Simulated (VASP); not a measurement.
VASP runs on Se (space group P3_121) share one base input (PBE GGA, plane waves, VASP's PBE PAW potentials (set 64)) and change the settings named in each case.

File POSCAR:
```
Se
1
    4.5471650000     0.0000000000     0.0000000000
   -2.2735830000     3.9379610000     0.0000000000
    0.0000000000     0.0000000000     5.0256010000
Se
3
Direct
  0.2178900000   0.0000000000   0.3333330000
  0.0000000000   0.2178900000   0.6666670000
  0.7821100000   0.7821100000   0.0000000000
```

### INCAR
```
ALGO = Normal
EDIFF = 1E-6
ENCUT = 300
GGA = PE
ISIF = 2
ISMEAR = 0
LASPH = T
LCHARG = F
LMAXMIX = 4
LREAL = F
LWAVE = F
NELM = 100
PREC = Accurate
SIGMA = 0.01
SYSTEM = Se
```

KPOINTS:
```
Automatic
0
G
7 7 6
0 0 0
```

POTCAR, in this order: Se (PBE.64 set). Program: vasp_std.

| change | E(σ→0) (eV/atom) | pressure (GPa) | largest force (eV/Å) |
|---|---|---|---|
| base run | -3.5031 | 0.15 | 0.033 |
| GGA = PS | ___ | ___ | ___ |
| GGA_COMPAT = .FALSE., LNONCOLLINEAR = .TRUE., LSORBIT = .TRUE., MAGMOM = 0.0 0.0 0.0 0.0 0.0 0.0 0.0 0.0 0.0, program vasp_ncl | ___ | ___ | ___ |
| KPOINTS 2×2×1 Γ-centred mesh | -3.8161 | -1.99 | 1.590 |

Task: What belongs in the gaps?

Result: 
- GGA = PS, E(σ→0) (eV/atom): -3.8057
- GGA = PS, pressure (GPa): -1.99
- GGA = PS, largest force (eV/Å): 0.092
- GGA_COMPAT = .FALSE., LNONCOLLINEAR = .TRUE., LSORBIT = .TRUE., MAGMOM = 0.0 0.0 0.0 0.0 0.0 0.0 0.0 0.0 0.0, program vasp_ncl, E(σ→0) (eV/atom): -3.5259
- GGA_COMPAT = .FALSE., LNONCOLLINEAR = .TRUE., LSORBIT = .TRUE., MAGMOM = 0.0 0.0 0.0 0.0 0.0 0.0 0.0 0.0 0.0, program vasp_ncl, pressure (GPa): 0.23
- GGA_COMPAT = .FALSE., LNONCOLLINEAR = .TRUE., LSORBIT = .TRUE., MAGMOM = 0.0 0.0 0.0 0.0 0.0 0.0 0.0 0.0 0.0, program vasp_ncl, largest force (eV/Å): 0.048

Energies of different potentials or functionals have different zeros.

The structure comes from a computed database's Se entry; how it stands against other phases isn't given here. The cell was not relaxed at this level, and it may have been scaled.
